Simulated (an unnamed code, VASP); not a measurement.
# WSeS (Janus WSSe monolayer): VASP beside the unnamed code, part 2 of 2

Aim: how closely do two programs agree when they are given the same cell, functional and k mesh?

VASP 6.6.1 and the unnamed code.

So far: Starting point; the unnamed code: band structure, PBE with D3(BJ), spin-orbit coupling.

**3. VASP: band structure, PBE with D3(BJ), spin-orbit coupling**

Level of this step: PBE with D3(BJ), spin-orbit coupling, no spin polarisation; plane waves and PAW (W, S, Se) (VASP).

The same cell, functional, mesh and smearing now go to VASP, with its own data sets and cutoff.

Lines of VASP's logs that name or quote its potential files are left out.

INCAR

```
SYSTEM = WSeS
PREC = Normal
ENCUT = 350
EDIFF = 1E-06
NELM = 120
ISMEAR = 0
SIGMA = 0.03
LREAL = .FALSE.
ALGO = Fast
GGA = PE
IVDW = 12
LNONCOLLINEAR = .TRUE.
MAGMOM = 0 0 0 0 0 0 0 0 0
NBANDS = 30
GGA_COMPAT = .FALSE.
LASPH = .TRUE.
LSORBIT = .TRUE.
LMAXMIX = 4
LWAVE = .FALSE.
LCHARG = .FALSE.
KPAR = 4
IDIPOL = 3
LDIPOL = .TRUE.
DIPOL = 0.5 0.5 0.5
```

POSCAR

```
WSeS
1.0
    3.2152027298      0.0000000000      0.0000000000
   -1.6076013649      2.7844472423      0.0000000000
    0.0000000000      0.0000000000     22.0000000000
W S Se
1 1 1
Direct
    0.3333333333      0.6666666667      0.4973215071
    0.6666666667      0.3333333333      0.4272469068
    0.6666666667      0.3333333333      0.5754315861
```

KPOINTS

```
Automatic mesh
0
Gamma
12 12 1
0 0 0
```

KPOINTS_OPT

```
Line mode
14
Line-mode
Reciprocal
  0.00000000   0.00000000   0.00000000 GAMMA
  0.50000000   0.00000000   0.00000000 M

  0.50000000   0.00000000   0.00000000 M
  0.33333333   0.33333333   0.00000000 K

  0.33333333   0.33333333   0.00000000 K
  0.00000000   0.00000000   0.00000000 GAMMA
```

Potentials, in the order of the species: W, S and Se (PBE family, release 64).

The run is started by

```bash
mpirun -np 4 vasp_ncl
```

Numbers of over 12 decimals in the logs are rounded to 6 here.

Output:

```text
[banner, memory and clock lines left out]
running    4 mpi-ranks, on    1 nodes
 distrk:  each k-point on    1 cores,    4 groups
 distr:  one band on    1 cores,    1 groups

 POSCAR found type information on POSCAR W S Se
 POSCAR found :  3 types and       3 ions
 LDA part: xc-table for (Slater+PW92), standard interpolation
 POSCAR, INCAR and KPOINTS ok, starting setup
 FFT: planning ... GRIDC
 FFT: planning ... GRID_SOFT
 FFT: planning ... GRID
 WAVECAR not read
 entering main loop
       N       E                     dE             d eps       ncg     rms          rms(c)
DAV:   1     0.111869326037E+03    0.11187E+03   -0.49434E+03  1908   0.651E+02
DAV:   2    -0.905394734318E+01   -0.12092E+03   -0.11437E+03  2774   0.165E+02
DAV:   3    -0.237183989787E+02   -0.14664E+02   -0.14537E+02  2536   0.645E+01
DAV:   4    -0.240556175024E+02   -0.33722E+00   -0.33552E+00  2444   0.119E+01
DAV:   5    -0.240640723216E+02   -0.84548E-02   -0.84494E-02  2428   0.181E+00    0.257E+01
RMM:   6    -0.230215457187E+02    0.10425E+01   -0.23404E+00  2097   0.813E+00    0.102E+01
RMM:   7    -0.228492799339E+02    0.17227E+00   -0.67639E-01  2117   0.522E+00    0.665E+00
RMM:   8    -0.228400542800E+02    0.92257E-02   -0.30727E-01  2271   0.327E+00    0.102E+00
RMM:   9    -0.228415939919E+02   -0.15397E-02   -0.63367E-02  2393   0.181E+00    0.606E-01
RMM:  10    -0.228384562213E+02    0.31378E-02   -0.73904E-03  2339   0.589E-01    0.354E-01
RMM:  11    -0.228363257613E+02    0.21305E-02   -0.11966E-02  2096   0.615E-01    0.496E-01
RMM:  12    -0.228362157598E+02    0.11000E-03   -0.11556E-03  2229   0.320E-01    0.122E-01
RMM:  13    -0.228362232745E+02   -0.75147E-05   -0.33971E-04  2364   0.111E-01    0.727E-02
RMM:  14    -0.228362885110E+02   -0.65237E-04   -0.27485E-04  2320   0.816E-02    0.574E-02
RMM:  15    -0.228362983373E+02   -0.98263E-05   -0.44218E-05  2397   0.398E-02    0.226E-02
RMM:  16    -0.228363963601E+02   -0.98023E-04   -0.71680E-05  2336   0.406E-02    0.202E-02
RMM:  17    -0.228364939074E+02   -0.97547E-04   -0.46682E-05  2302   0.300E-02    0.143E-02
RMM:  18    -0.228365531064E+02   -0.59199E-04   -0.83090E-06  2305   0.165E-02    0.688E-03
RMM:  19    -0.228365996249E+02   -0.46518E-04   -0.46435E-06  2278   0.925E-03    0.429E-03
RMM:  20    -0.228366256303E+02   -0.26005E-04   -0.14039E-06  1957   0.538E-03    0.189E-03
RMM:  21    -0.228366421867E+02   -0.16556E-04   -0.73816E-07  1885   0.396E-03    0.133E-03
RMM:  22    -0.228366445561E+02   -0.23694E-05   -0.13604E-07  1444   0.215E-03    0.962E-04
RMM:  23    -0.228366486572E+02   -0.41012E-05   -0.14794E-07  1669   0.169E-03    0.509E-04
RMM:  24    -0.228366492425E+02   -0.58526E-06   -0.38854E-08  1001   0.912E-04
   1 F= -.23812923E+02 E0= -.23812923E+02  d E =-.108807E-16  mag=     0.0000     0.0000    -0.0000
 Start KPOINTS_OPT (optional k-point list driver)
k-point batch [1-31\42]
       N       E                     dE             ncg
DAV:   1    -0.313982465905E+02   -0.13176E+05     1876
DAV:   2    -0.380951706001E+04   -0.37781E+04     2830
DAV:   3    -0.424912932876E+04   -0.43961E+03     2504
DAV:   4    -0.425900710739E+04   -0.98778E+01     2442
DAV:   5    -0.425922398157E+04   -0.21687E+00     2366
DAV:   6    -0.425923205516E+04   -0.80736E-02     2482
DAV:   7    -0.425923235629E+04   -0.30112E-03     2460
DAV:   8    -0.425923237239E+04   -0.16100E-04     2400
DAV:   9    -0.425923237293E+04   -0.54915E-06     1804
k-point batch [32-42\42]
       N       E                     dE             ncg
DAV:   1     0.112290123938E+05   -0.23286E+04      676
DAV:   2     0.100358220919E+05   -0.11932E+04      970
DAV:   3     0.986323156046E+04   -0.17259E+03      896
DAV:   4     0.985850032168E+04   -0.47312E+01      890
DAV:   5     0.985838349105E+04   -0.11683E+00      848
DAV:   6     0.985837831590E+04   -0.51751E-02      964
DAV:   7     0.985837818708E+04   -0.12882E-03      910
DAV:   8     0.985837818281E+04   -0.42686E-05      882
DAV:   9     0.985837818262E+04   -0.18831E-06      654
```

Hardware: 4 MPI ranks of Intel Xeon 6975P-C (Granite Rapids), shared host.

OUTCAR, selected parts (step 3):

```text
ion  position               nearest neighbor table
   1  0.333  0.667  0.497-   2 2.41   2 2.41   2 2.41   3 2.53   3 2.53   3 2.53
   2  0.667  0.333  0.427-   1 2.41   1 2.41   1 2.41
   3  0.667  0.333  0.575-   1 2.53   1 2.53   1 2.53

  LATTYP: Found a hexagonal cell.
 ALAT       =     3.2152027298
 C/A-ratio  =     6.8424923244

 Subroutine GETGRP returns: Found  6 space group operations
 (whereof  6 operations were pure point group operations)

The static configuration has the point symmetry C_3v.

 Found     31 irreducible k-points:

   k-points           NKPTS =     31   k-points in BZ     NKDIM =     31   number of bands    NBANDS=     30

   dimension x,y,z NGX =    16 NGY =   16 NGZ =  108
   dimension x,y,z NGXF=    32 NGYF=   32 NGZF=  216

   ENCUT  =  350.0 eV  25.72 Ry    5.07 a.u.   4.90  4.90 33.56*2*pi/ulx,y,z

   NELECT =      18.0000    total number of electrons

 k-points in reciprocal lattice and weights: Automatic mesh
   0.00000000  0.00000000  0.00000000       0.007
   0.08333333  0.00000000  0.00000000       0.021
  -0.08333333 -0.00000000  0.00000000       0.021
   0.16666667  0.00000000  0.00000000       0.021
  -0.16666667 -0.00000000  0.00000000       0.021
   0.25000000  0.00000000  0.00000000       0.021
  -0.25000000 -0.00000000  0.00000000       0.021
   0.33333333  0.00000000  0.00000000       0.021
  -0.33333333 -0.00000000  0.00000000       0.021
[...]
-0.33333333 -0.25000000  0.00000000       0.042
   0.33333333  0.33333333  0.00000000       0.014

 dipolmoment           0.000000      0.000000     -0.035866 electrons x Angstroem

 average (electrostatic) potential at core
       1 -47.9281       2 -93.7168       3 -60.5224

 E-fermi :  -1.8959

 k-point     1 :       0.0000    0.0000    0.0000
  band No.  band energies     occupation
    ...
     14      -3.6208      1.00000
     15      -3.3595      1.00000
     16      -3.3595      1.00000
     17      -2.4133      1.00000
     18      -2.4133      1.00000
     19       0.6247      0.00000
     20       0.6247      0.00000
     21       0.7127      0.00000
     22       0.7127      0.00000
     23       0.9400      0.00000
    ...

 k-point     2 :       0.0833    0.0000    0.0000
  band No.  band energies     occupation
    ...
     14      -3.6707      1.00000
     15      -3.4663      1.00000
     16      -3.4216      1.00000
     17      -2.4800      1.00000
     18      -2.4326      1.00000
     19       0.4222      0.00000
     20       0.4529      0.00000
     21       0.6024      0.00000
     22       0.6138      0.00000
     23       0.7488      0.00000
    ...

 k-point     3 :      -0.0833   -0.0000    0.0000
  band No.  band energies     occupation
    ...
     14      -3.6707      1.00000
     15      -3.4663      1.00000
     16      -3.4216      1.00000
     17      -2.4800      1.00000
     18      -2.4326      1.00000
     19       0.4222      0.00000
     20       0.4529      0.00000
     21       0.6024      0.00000
     22       0.6138      0.00000
     23       0.7488      0.00000
    ...

 Edisp (eV)   -0.97627

  Total      -0.02839    -0.02839    -0.05922     0.00000     0.00000     0.00000
  in kB      -0.23096    -0.23096    -0.48175     0.00000     0.00000     0.00000
  external pressure =       -0.31 kB  Pullay stress =        0.00 kB

  energy-cutoff  :      350.00
  volume of cell :      196.96
      direct lattice vectors                 reciprocal lattice vectors
     3.215202730  0.000000000  0.000000000     0.311022378  0.179568854  0.000000000
    -1.607601365  2.784447242  0.000000000     0.000000000  0.359137708  0.000000000
     0.000000000  0.000000000 22.000000000     0.000000000  0.000000000  0.045454545

 POSITION                                       TOTAL-FORCE (eV/Angst)
 -----------------------------------------------------------------------------------
     -0.00000      1.85630     10.94107        -0.000000      0.000000     -0.006853
      1.60760      0.92815      9.39943         0.000000      0.000000     -0.001132
      1.60760      0.92815     12.65949         0.000000     -0.000000      0.007985
 -----------------------------------------------------------------------------------
    total drift:                                0.000000     -0.000000     -0.000287

  FREE ENERGIE OF THE ION-ELECTRON SYSTEM (eV)
  ---------------------------------------------------
  free  energy   TOTEN  =       -23.8129225264 eV

  energy  without entropy=      -23.8129225264  energy(sigma->0) =      -23.81292253

 vacuum level on the upper side and lower side of the slab         2.552         3.286

 Spin-Orbit-Coupling matrix elements
 Ion:    1  E_soc:     -0.3228793
 Ion:    2  E_soc:     -0.0030086
 Ion:    3  E_soc:     -0.0428099

[... 3 further parts left out ...]
```

**4. Comparison**

Known differences besides the potentials themselves: spin-orbit coupling enters by fully relativistic files in the unnamed code and inside the spheres in VASP; the data sets hold 36 valence electrons in the unnamed code (fully relativistic PAW (standard-fr) files) and 18 in VASP; the cutoff is 420 eV in the unnamed code and 350 eV in VASP (PREC = Normal). Total energies have different zeros and are not compared.

Both answers:

| quantity | unnamed code | VASP | difference |
| --- | --- | --- | --- |
| gap over the path points (eV) | 1.460 | 1.450 | +0.009 |

Levels at points of the path, from each program's valence-band top (eV; 8 filled, then empty):

```csv
k (reciprocal lattice),unnamed code,VASP
0.000 0.000 0.000,-2.56 -2.56 -1.56 -1.56 -1.30 -1.30 -0.34 -0.34 2.68 2.68 2.77 2.77 3.00 3.00,-2.54 -2.54 -1.56 -1.56 -1.30 -1.30 -0.35 -0.35 2.69 2.69 2.77 2.77 3.00 3.00
0.038 0.000 0.000,-2.64 -2.50 -1.64 -1.54 -1.32 -1.32 -0.36 -0.33 2.64 2.69 2.75 2.78 2.93 2.94,-2.63 -2.50 -1.64 -1.53 -1.32 -1.32 -0.37 -0.35 2.64 2.69 2.75 2.78 2.93 2.94
0.077 0.000 0.000,-2.75 -2.55 -1.73 -1.59 -1.39 -1.36 -0.40 -0.35 2.51 2.55 2.69 2.69 2.82 2.87,-2.73 -2.54 -1.73 -1.59 -1.39 -1.35 -0.41 -0.37 2.51 2.56 2.68 2.69 2.82 2.87
0.154 0.000 0.000,-2.67 -2.64 -1.93 -1.86 -1.59 -1.53 -0.58 -0.53 1.98 2.08 2.46 2.60 2.70 2.70,-2.66 -2.63 -1.92 -1.86 -1.59 -1.52 -0.59 -0.55 1.98 2.08 2.46 2.60 2.69 2.70
0.192 0.000 0.000,-2.68 -2.63 -2.01 -1.95 -1.68 -1.67 -0.74 -0.71 1.79 1.93 2.43 2.49 2.67 2.79,-2.67 -2.61 -1.99 -1.94 -1.68 -1.66 -0.76 -0.72 1.79 1.92 2.42 2.49 2.66 2.77
0.269 0.000 0.000,-2.90 -2.86 -2.17 -2.08 -1.70 -1.64 -1.15 -1.13 1.73 1.92 2.31 2.34 2.95 3.15,-2.88 -2.85 -2.15 -2.07 -1.70 -1.64 -1.16 -1.14 1.72 1.91 2.30 2.33 2.94 3.13
0.308 0.000 0.000,-3.04 -3.01 -2.26 -2.20 -1.60 -1.56 -1.28 -1.25 1.83 2.02 2.31 2.34 3.15 3.36,-3.03 -3.00 -2.25 -2.19 -1.60 -1.55 -1.28 -1.26 1.81 2.00 2.29 2.32 3.15 3.35
0.346 0.000 0.000,-3.17 -3.15 -2.34 -2.30 -1.54 -1.52 -1.28 -1.25 1.97 2.15 2.37 2.39 3.34 3.55,-3.16 -3.15 -2.33 -2.29 -1.53 -1.51 -1.28 -1.26 1.95 2.12 2.35 2.36 3.34 3.54
0.423 0.000 0.000,-3.37 -3.36 -2.43 -2.42 -1.41 -1.40 -1.11 -1.10 2.27 2.36 2.64 2.69 3.59 3.79,-3.35 -3.35 -2.42 -2.41 -1.40 -1.38 -1.11 -1.10 2.24 2.32 2.61 2.66 3.60 3.79
0.462 0.000 0.000,-3.42 -3.41 -2.45 -2.45 -1.34 -1.33 -1.04 -1.04 2.38 2.42 2.79 2.84 3.65 3.79,-3.40 -3.40 -2.44 -2.44 -1.32 -1.31 -1.05 -1.04 2.35 2.38 2.75 2.81 3.66 3.80
```

At this near-relaxed geometry the largest component of a force difference is 57 meV/Å. Among the levels compared at these points, filled levels agree within 32 meV and empty ones within 43 meV.

**5. Other set-ups**

Further runs change the set-up of one program: the unnamed code's method, potentials or start, or VASP's data sets, cutoff or form of LDA. The table gives the unnamed code less VASP for each quantity, since a change that brings one quantity closer may part another.

```csv
run,r.m.s. force difference (meV/Å),gap over the path points (eV)
as above,24,0.0092
norm-conserving potentials (cutoff 1170 eV),38,0.0090
```

The further unnamed-code run took 2 min on 4 threads of Arm Neoverse V1, shared host.

**6. What came out**

- r.m.s. force difference (band structure, PBE with D3(BJ), spin-orbit coupling): 24 meV/Å

What this shows: The r.m.s. force difference is 24 meV/Å (band structure, PBE with D3(BJ), spin-orbit coupling), beyond the 12 meV/Å picked in this series as the mark of a large difference. Band structure, PBE with D3(BJ), spin-orbit coupling, norm-conserving potentials (cutoff 1170 eV): r.m.s. force difference goes from 24 to 38 meV/Å. 7 further runs of this series are not shown here. Such differences can come from data sets, numerical settings and the points named under the comparisons, not from the functional's error against experiment.

[Lines on the potential files, build, host, timing and source positions are cut from VASP's logs without a mark.]

[Logs are printed without paths, hosts, clocks, repeated set-up lines and the standing remarks that a program may print on its own settings, such as how far it seeks lower states.]

[Hosts, paths, dates, database ids (printed as entryN), source tags and the programs' standing remarks are cut or masked in the printed files.]
